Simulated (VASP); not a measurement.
# Li (Fm-3m) in VASP: a series of runs

Li is run at these levels: LDA; tasks: single point, relaxation of cell and atoms.

Program: VASP 6.6.1. These are calculated values, not measurements. Logs are shortened: lines on timing, memory, paths and dates and some standing lists are left out, and cuts for length are marked.

## Step 1: The cell of the first run

The structure is cubic, space group Fm-3m (No. 225). The conventional cell has a = 4.235 Å, b = 4.235 Å, c = 4.235 Å, α = 90.00°, β = 90.00°, γ = 90.00°. Li (site symmetry m-3m) has 12 Li at 2.99 Å within 3.9 Å.

This isn't the form of Li at room conditions, which is bcc.

## Step 2: Single point, LDA (18.99 Å³/atom)

Input file INCAR:

```
PREC = Accurate ; ENCUT = 520
EDIFF = 1E-7 ; ISMEAR = -1
SIGMA = 0.1 ; LREAL = F
LASPH = T ; NELM = 80
ALGO = Normal ; ISIF = 2
LWAVE = F ; LCHARG = T
GGA = CA ; LELF = T
LVHAR = T ; NBANDS = 8
```

Input file KPOINTS:

```
Automatic mesh
0
Gamma
  14 14 14
```

Input file POSCAR:

```
Li
1.0
    0.0000000000      2.1175319377      2.1175319377
    2.1175319377      0.0000000000      2.1175319377
    2.1175319377      2.1175319377      0.0000000000
Li
1
Direct
    0.0000000000      0.0000000000      0.0000000000
```

Potentials or basis: VASP PAW LDA potentials, release 64 (Li_sv).

Run with:

```
> cat potpaw_LDA.64/Li_sv/POTCAR > POTCAR
> mpirun -np 1 vasp_std > vasp.out
```

OUTCAR:

```text
PREC = Accurate
   ENCUT = 520
   EDIFF = 1E-7
   ISMEAR = -1
   LREAL = F
   LASPH = T
   NELM = 80
   ISIF = 2
   GGA = CA

 ion  position               nearest neighbor table
   1  0.000  0.000  0.000-

  LATTYP: Found a face centered cubic cell.
 ALAT       =     4.2350638754

  Lattice vectors:

 A1 = (   0.0000000000,   2.1175319377,   2.1175319377)
 A2 = (   2.1175319377,   0.0000000000,   2.1175319377)
 A3 = (   2.1175319377,   2.1175319377,   0.0000000000)

Analysis of symmetry for initial positions (statically):
=====================================================================
 Subroutine PRICEL returns:
 Original cell was already a primitive cell.

 Routine SETGRP: Setting up the symmetry group for a
 face centered cubic supercell.

 Subroutine GETGRP returns: Found 48 space group operations
 (whereof 48 operations were pure point group operations)
 out of a pool of 48 trial point group operations.

The static configuration has the point symmetry O_h .

Analysis of symmetry for dynamics (positions and initial velocities):
=====================================================================
 Subroutine PRICEL returns:
 Original cell was already a primitive cell.

 Routine SETGRP: Setting up the symmetry group for a
 face centered cubic supercell.

 Subroutine GETGRP returns: Found 48 space group operations
 (whereof 48 operations were pure point group operations)
 out of a pool of 48 trial point group operations.

The dynamic configuration has the point symmetry O_h .

 Subroutine INISYM returns: Found 48 space group operations
 (whereof 48 operations are pure point group operations),
 and found     1 'primitive' translations

----------------------------------------------------------------------------------------

                                     Primitive cell

  volume of cell :      18.9898

  direct lattice vectors                    reciprocal lattice vectors
     0.000000000  2.117531938  2.117531938    -0.236123947  0.236123947  0.236123947
     2.117531938  0.000000000  2.117531938     0.236123947 -0.236123947  0.236123947
     2.117531938  2.117531938  0.000000000     0.236123947  0.236123947 -0.236123947

  length of vectors
     2.994642385  2.994642385  2.994642385     0.408978674  0.408978674  0.408978674

  position of ions in fractional coordinates (direct lattice)
     0.000000000  0.000000000  0.000000000

  ion indices of the primitive-cell ions
   primitive index   ion index
                 1           1

----------------------------------------------------------------------------------------

 KPOINTS: Automatic mesh

Automatic generation of k-mesh.
 Grid dimensions read from file:
 generate k-points for:   14   14   14

 Generating k-lattice:

  Cartesian coordinates                     Fractional coordinates (reciprocal lattice)
    -0.016865996  0.016865996  0.016865996     0.071428571  0.000000000  0.000000000
     0.016865996 -0.016865996  0.016865996     0.000000000  0.071428571  0.000000000
     0.016865996  0.016865996 -0.016865996     0.000000000  0.000000000  0.071428571

  Length of vectors
     0.029212762  0.029212762  0.029212762

  Shift w.r.t. Gamma in fractional coordinates (k-lattice)
     0.000000000  0.000000000  0.000000000

 Subroutine IBZKPT returns following result:
 ===========================================

 Found    104 irreducible k-points:

 Following reciprocal coordinates:
            Coordinates               Weight
  0.000000  0.000000  0.000000      1.000000
  0.071429  0.000000  0.000000      8.000000
  0.142857  0.000000  0.000000      8.000000
  0.214286  0.000000  0.000000      8.000000
  0.285714  0.000000  0.000000      8.000000
  0.357143  0.000000  0.000000      8.000000
[... 16 lines left out ...]
  0.214286  0.142857  0.000000     24.000000
  0.285714  0.142857  0.000000     24.000000
 [... further k-points ...]
   k-points           NKPTS =    104   k-points in BZ     NKDIM =    104   number of bands    NBANDS=      8
   number of dos      NEDOS =    301   number of ions     NIONS =      1
   total plane-waves  NPLWV =  13824
   dimension x,y,z NGX =    24 NGY =   24 NGZ =   24
   dimension x,y,z NGXF=    48 NGYF=   48 NGZF=   48
   ions per type =               1
   NGX,Y,Z   is equivalent  to a cutoff of  13.32, 13.32, 13.32 a.u.
   NGXF,Y,Z  is equivalent  to a cutoff of  26.65, 26.65, 26.65 a.u.
 SYSTEM =  unknown system
   PREC   = accura    normal or accurate (medium, high low for compatibility)
   ISTART =      0    job   : 0-new  1-cont  2-samecut
   ICHARG =      2    charge: 1-file 2-atom 10-const
   ISPIN  =      1    spin polarized calculation?
   LNONCOLLINEAR =      F non collinear calculations
   LSORBIT =      F    spin-orbit coupling
   LASPH  =      T    aspherical Exc in radial PAW
   ENCUT  =  520.0 eV  38.22 Ry    6.18 a.u.   5.57  5.57  5.57*2*pi/ulx,y,z
   NELM   =     80;   NELMIN=  2; NELMDL= -5     # of ELM steps
   EDIFF  = 0.1E-06   stopping-criterion for ELM
   LREAL  =      F    real-space projection
   EDIFFG = 0.1E-05   stopping-criterion for IOM
   NSW    =      0    number of steps for IOM
   IBRION =     -1    ionic relax: 0-MD 1-quasi-New 2-CG
   NFREE  =      0    steps in history (QN), initial steepest desc. (CG)
   ISIF   =      2    stress and relaxation
   ISYM   =      2    0-nonsym 1-usesym 2-fastsym
   POTIM  = 0.5000    time-step for ionic-motion
   TEBEG  =    0.0;   TEEND  =   0.0 temperature during run
   PSTRESS=    0.0 pullay stress
   NELECT =       3.0000    total number of electrons
   NUPDOWN=      -1.0000    fix difference up-down
   EMIN   =  10.00;   EMAX   =-10.00  energy-range for DOS
   EFERMI =   0.00;   METHOD = LEGACY
   ISMEAR =    -1;   SIGMA  =   0.10  broadening in eV -4-tet -1-fermi 0-gaus
   EFERMI_NEDOS =   21; number of points for ismear=-14 and -15
   IALGO  =     38    algorithm
   IMIX   =      4    mixing-type and parameters
     AMIX     =   0.40;   BMIX     =  1.00
     AMIX_MAG =   1.60;   BMIX_MAG =  1.00
  volume/ion in A,a.u.               =      18.99       128.15
  Fermi-wavevector in a.u.,A,eV,Ry     =   0.884997  1.672402 10.656358  0.783220
  Thomas-Fermi vector in A             =   2.005972
   LORBIT       =      0    0 simple, 1 ext, 2 COOP (PROOUT), +10 PAW based schemes
   GGA     = CA    functional components
   LHFCALC =     F    Hartree Fock is set to
   AEXX    =    0.0000 exact exchange contribution
   IVDW    =     0    specifies the selected vdW correction
   LEPSILON=     F    determine dielectric tensor
   LRPA    =     F    only Hartree local field effects (RPA)
 non-spin polarized calculation
  energy-cutoff  :      520.00
  volume of cell :       18.99
 maximum number of plane-waves:       533
 NGX is ok and might be reduce to    24
   NGX = 11   NGY = 11   NGZ = 11

 number of electron       2.9999996 magnetization

 Free energy of the ion-electron system (eV)
  ---------------------------------------------------
  ext. energy  EPLUGINS =         0.00000000
  ---------------------------------------------------
  free energy    TOTEN  =        -2.05631331 eV

  energy without entropy =       -2.04209554  energy(sigma->0) =       -2.04920442

 E-fermi :   0.7709     XC(G=0):  -7.3106

 val. band max:        0.7327865254   @ k =   0.5000   0.0000   0.0000
 cond. band min:       0.7830325804   @ k =   0.5000   0.0714   0.0000
 fundamental gap:      0.0502460549
 Fermi energy:         0.7709301233

 k-point     1 :       0.0000    0.0000    0.0000
  band No.  band energies     occupation
      1     -44.7352      2.00000
      2      -2.7844      2.00000
      3      15.5671      0.00000
      4      15.5671      0.00000
      5      15.5671      0.00000
      6      19.8064      0.00000
      7      19.8064      0.00000
      8      19.8064      0.00000

 k-point     2 :       0.0714    0.0000    0.0000
  band No.  band energies     occupation
      1     -44.7339      2.00000
      2      -2.6929      2.00000
      3      14.5856      0.00000
      4      15.3609      0.00000
      5      15.3609      0.00000
      6      19.0491      0.00000
      7      20.1766      0.00000
      8      20.1766      0.00000

 k-point     3 :       0.1429    0.0000    0.0000
  band No.  band energies     occupation
      1     -44.7303      2.00000
      2      -2.4183      2.00000
      3      12.4740      0.00000
      4      14.9207      0.00000
      5      14.9207      0.00000
      6      19.0429      0.00000
      7      20.9057      0.00000
      8      20.9057      0.00000

 k-point     4 :       0.2143    0.0000    0.0000
  band No.  band energies     occupation
      1     -44.7250      2.00000
      2      -1.9616      2.00000
      3      10.1936      0.00000
      4      14.4804      0.00000
      5      14.4804      0.00000
      6      19.4097      0.00000
      7      20.7405      0.00000
      8      20.7405      0.00000

 k-point     5 :       0.2857    0.0000    0.0000
  band No.  band energies     occupation
      1     -44.7192      2.00000
      2      -1.3288      2.00000
      3       8.0504      0.00000
      4      14.1420      0.00000
      5      14.1420      0.00000
      6      19.5531      0.00000
      7      19.7644      0.00000
      8      19.7644      0.00000
[... 177 lines left out ...]
 k-point    22 :       0.1429    0.1429    0.0000
  band No.  band energies     occupation
      1     -44.7287      2.00000
      2      -2.2936      2.00000
      3      13.3287      0.00000
      4      13.3287      0.00000
      5      15.5422      0.00000
      6      16.1641      0.00000
      7      19.0584      0.00000
      8      22.9425      0.00000

 k-point    23 :       0.2143    0.1429    0.0000
  band No.  band energies     occupation
      1     -44.7247      2.00000
      2      -1.9545      2.00000
      3      11.7628      0.00000
      4      12.7033      0.00000
      5      15.2830      0.00000
      6      16.1341      0.00000
      7      17.7852      0.00000
      8      23.7639      0.00000

 k-point    24 :       0.2857    0.1429    0.0000
  band No.  band energies     occupation
      1     -44.7197      2.00000
      2      -1.4323      2.00000
      3       9.6284      0.00000
      4      12.2756      0.00000
      5      14.5782      0.00000
      6      16.0373      0.00000
      7      18.1593      0.00000
      8      23.3459      0.00000

 [... further k-points ...]

------------------------ aborting loop because EDIFF is reached ----------------------------------------

  FORCE on cell =-STRESS in cart. coord.  units (eV):
  Direction    XX          YY          ZZ          XY          YZ          ZX
  --------------------------------------------------------------------------------------
  -------------------------------------------------------------------------------------
  Total       -0.0157576     -0.0157576     -0.0157576      0.0000000      0.0000000     -0.0000000
  in kB       -1.3294781     -1.3294781     -1.3294781      0.0000000      0.0000000     -0.0000000
  external PRESSURE =      -1.3294781 kB  Pullay stress =       0.0000000 kB

 VOLUME and BASIS-vectors are now :
 -----------------------------------------------------------------------------
  energy-cutoff  :      520.00
  volume of cell :       18.99
      direct lattice vectors                 reciprocal lattice vectors
     0.000000000  2.117531938  2.117531938    -0.236123947  0.236123947  0.236123947
     2.117531938  0.000000000  2.117531938     0.236123947 -0.236123947  0.236123947
     2.117531938  2.117531938  0.000000000     0.236123947  0.236123947 -0.236123947

 POSITION                                       TOTAL-FORCE (eV/Angst)
 -----------------------------------------------------------------------------------
      0.00000      0.00000      0.00000         0.000000      0.000000      0.000000
 -----------------------------------------------------------------------------------
    total drift:                                0.000000      0.000000      0.000000

  FREE ENERGIE OF THE ION-ELECTRON SYSTEM (eV)
  ---------------------------------------------------
  free  energy   TOTEN  =        -2.0563133139 eV

  energy  without entropy=       -2.0420955352  energy(sigma->0) =       -2.04920442
```

It took 8.3 s on 1 thread of Intel Xeon Platinum 8259CL at 2.50GHz (Skylake/Cascade Lake), shared host; peak memory 0.12 GiB.

What came out:

```
Free energy            : -2.0563 eV
Band gap on the k mesh : zero (an odd number of electrons rules out a gap without spin polarisation)
```

Caveat: the cutoff is under 1.25 times the usual one of these potentials, so pressure, stress and relaxed cells hold a basis-set (Pulay) error.

## Step 3: Single point, LDA (19.75 Å³/atom)

This run uses another cell than the first one, of 19.75 Å³/atom.

Input file INCAR:

```
  ALGO = Normal
  EDIFF = 1E-6
  ENCUT = 520
  ISIF = 2
  ISMEAR = -1
  LASPH = T
  LCHARG = F
  LREAL = F
  LWAVE = F
  NBANDS = 8
  NELM = 60
  PREC = Accurate
  SIGMA = 0.1
```

Input file KPOINTS:

```
k-points
0
Gamma
  14 14 14
```

Input file POSCAR:

```
Li
1.0
    0.0000000000      2.1453973956      2.1453973956
    2.1453973956      0.0000000000      2.1453973956
    2.1453973956      2.1453973956      0.0000000000
Li
1
Direct
    0.0000000000      0.0000000000      0.0000000000
```

Potentials or basis: VASP PAW LDA potentials, release 64 (Li_sv).

Run with:

```
> cat potpaw_LDA.64/Li_sv/POTCAR > POTCAR
> mpirun -np 1 vasp_std > vasp.out
```

OUTCAR:

```text
EDIFF = 1E-6
   ENCUT = 520
   ISIF = 2
   ISMEAR = -1
   LASPH = T
   LREAL = F
   NELM = 60
   PREC = Accurate

 ion  position               nearest neighbor table
   1  0.000  0.000  0.000-

  LATTYP: Found a face centered cubic cell.
 ALAT       =     4.2907947912

  Lattice vectors:

 A1 = (   0.0000000000,   2.1453973956,   2.1453973956)
 A2 = (   2.1453973956,   0.0000000000,   2.1453973956)
 A3 = (   2.1453973956,   2.1453973956,   0.0000000000)

Analysis of symmetry for initial positions (statically):
=====================================================================
 Subroutine PRICEL returns:
 Original cell was already a primitive cell.

 Routine SETGRP: Setting up the symmetry group for a
 face centered cubic supercell.

 Subroutine GETGRP returns: Found 48 space group operations
 (whereof 48 operations were pure point group operations)
 out of a pool of 48 trial point group operations.

The static configuration has the point symmetry O_h .

Analysis of symmetry for dynamics (positions and initial velocities):
=====================================================================
[... 159 lines left out ...]
 fundamental gap:      0.0466569591
 Fermi energy:         0.6583273126

 k-point     1 :       0.0000    0.0000    0.0000
  band No.  band energies     occupation
      1     -44.9137      2.00000
      2      -2.8524      2.00000
      3      15.0477      0.00000
      4      15.0477      0.00000
      5      15.0477      0.00000
      6      19.2217      0.00000
      7      19.2217      0.00000
      8      19.2217      0.00000
[... 243 lines left out ...]
 k-point    24 :       0.2857    0.1429    0.0000
  band No.  band energies     occupation
      1     -44.9005      2.00000
      2      -1.5177      2.00000
      3       9.2810      0.00000
      4      11.8591      0.00000
      5      14.0731      0.00000
      6      15.5427      0.00000
      7      17.6027      0.00000
      8      22.6526      0.00000

 [... further k-points ...]

------------------------ aborting loop because EDIFF is reached ----------------------------------------

  FORCE on cell =-STRESS in cart. coord.  units (eV):
  Direction    XX          YY          ZZ          XY          YZ          ZX
  --------------------------------------------------------------------------------------
  -------------------------------------------------------------------------------------
  Total       -0.0824328     -0.0824328     -0.0824328      0.0000000      0.0000000      0.0000000
  in kB       -6.6874053     -6.6874053     -6.6874053      0.0000000      0.0000000      0.0000000
  external PRESSURE =      -6.6874053 kB  Pullay stress =       0.0000000 kB

 VOLUME and BASIS-vectors are now :
 -----------------------------------------------------------------------------
  energy-cutoff  :      520.00
  volume of cell :       19.75
      direct lattice vectors                 reciprocal lattice vectors
     0.000000000  2.145397396  2.145397396    -0.233057056  0.233057056  0.233057056
     2.145397396  0.000000000  2.145397396     0.233057056 -0.233057056  0.233057056
     2.145397396  2.145397396  0.000000000     0.233057056  0.233057056 -0.233057056

 POSITION                                       TOTAL-FORCE (eV/Angst)
 -----------------------------------------------------------------------------------
      0.00000      0.00000      0.00000         0.000000     -0.000000      0.000000
 -----------------------------------------------------------------------------------
    total drift:                               -0.000000      0.000000     -0.000000

  FREE ENERGIE OF THE ION-ELECTRON SYSTEM (eV)
  ---------------------------------------------------
  free  energy   TOTEN  =        -2.0549466416 eV

  energy  without entropy=       -2.0404820445  energy(sigma->0) =       -2.04771434
```

OSZICAR:

```text
N       E                     dE             d eps       ncg     rms          rms(c)
DAV:   1    -0.257713474748E+00   -0.25771E+00   -0.70054E+02  1680   0.257E+02
DAV:   2    -0.202430812317E+01   -0.17666E+01   -0.17448E+01  2416   0.345E+01
DAV:   3    -0.205569766472E+01   -0.31390E-01   -0.31386E-01  1880   0.327E+00
DAV:   4    -0.205643284716E+01   -0.73518E-03   -0.73518E-03  2712   0.366E-01
DAV:   5    -0.205643316688E+01   -0.31972E-06   -0.31976E-06  1912   0.852E-03    0.214E-01
DAV:   6    -0.205543448097E+01    0.99869E-03   -0.41099E-04  2776   0.798E-02    0.121E-01
DAV:   7    -0.205494485606E+01    0.48962E-03   -0.90976E-04  2672   0.121E-01    0.306E-02
DAV:   8    -0.205494639758E+01   -0.15415E-05   -0.14027E-05  1872   0.283E-02    0.139E-03
DAV:   9    -0.205494664161E+01   -0.24403E-06   -0.54089E-07  1616   0.611E-03
   1 F= -.20549466E+01 E0= -.20477143E+01  d E =-.144646E-01
```

stdout:

```text
POSCAR found type information on POSCAR Li
 POSCAR found :  1 types and       1 ions
 scaLAPACK will be used
 LDA part: xc-table for (Slater(with rela. corr.)+CA(PZ))
 , standard interpolation
 POSCAR, INCAR and KPOINTS ok, starting setup
 FFT: planning ... GRIDC
 FFT: planning ... GRID_SOFT
 FFT: planning ... GRID
 WAVECAR not read
 entering main loop
```

Wall time 7.7 s (1 thread of Intel Xeon Platinum 8259CL at 2.50GHz (Skylake/Cascade Lake), shared host); peak memory 0.12 GiB.

What came out:

| Quantity | Value |
| --- | --- |
| Free energy | -2.0549 eV |
| Band gap on the k mesh | zero (an odd number of electrons rules out a gap without spin polarisation) |

Levels at points of the mesh, in eV from the Fermi level:
| k point | band 1 | band 2 | band 3 | band 4 | band 5 | band 6 | band 7 |
| --- | --- | --- | --- | --- | --- | --- | --- |
| (0.00, 0.00, 0.00) | -45.57 | -3.51 | 14.39 | 14.39 | 14.39 | 18.56 | 18.56 |
| (0.50, 0.00, 0.00) | -45.55 | -0.02 | 3.07 | 12.66 | 12.66 | 16.90 | 16.90 |
| (0.50, 0.50, 0.00) | -45.54 | 1.53 | 4.87 | 8.48 | 8.48 | 10.87 | 15.68 |

Caveat: the cutoff is under 1.25 times the usual one of these potentials, so pressure, stress and relaxed cells hold a basis-set (Pulay) error.

[end of part 1 of 2]
